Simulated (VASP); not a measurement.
ScCl:

```
CELL_PARAMETERS angstrom
3.76161 0.00000 0.00000
-1.88080 3.25765 0.00000
0.00000 0.00000 4.83119
ATOMIC_POSITIONS crystal
Sc 0.00000 0.00000 0.50000
Cl 0.00000 0.00000 0.00000
```

The cell was built by a generator and needn't be a form met in nature.

- Program: VASP 6.6.1
- Task: relaxation of cell and atoms
- Functional: PBE
- Potentials or basis: VASP PAW PBE potentials, release 64 (Sc_sv, Cl)
- Cutoff: 600 eV
- k mesh: 8 × 8 × 6
- Occupations: gaussian, width 0.05 eV
- Spin: no spin polarisation

At the start: pressure -1.3 GPa; volume 29.60 Å³/atom.

Question: How do energy, volume and symmetry change on relaxing?

Answer: Over 7 steps the energy falls by 50.8 meV/atom and the volume is 26.22 Å³/atom (-11.4 %); space group P6/mmm (No. 191, to 0.05 Å).

Step by step:
```csv
step,energy change (eV),largest force (eV/Å),pressure (GPa),volume (Å³)
1,0.0000,0.0000,-1.26,59.20
2,-0.0644,0.0000,-2.54,57.16
3,-0.0656,0.0000,-2.64,56.89
4,-0.1007,0.0000,-0.01,52.11
5,-0.1008,0.0000,-0.15,52.34
6,-0.1013,0.0000,0.10,52.50
7,-0.1015,0.0000,0.00,52.44
```

Final structure:
```xyz
2
Lattice="3.5184 0.0000 0.0000 -1.7592 3.0470 0.0000 0.0000 0.0000 4.8917" Properties=species:S:1:pos:R:3 pbc="T T T"
Sc    0.0000    0.0000    2.4458
Cl    0.0000    0.0000    0.0000
```

The PBE cell relaxation behind this (2 atoms in its input) needed 2.1 min of wall time on one MPI rank of Intel Xeon Platinum 8488C (Sapphire Rapids). The command was `mpirun -np 1 vasp_std > vasp.out`. The host was shared, so the time is rough.
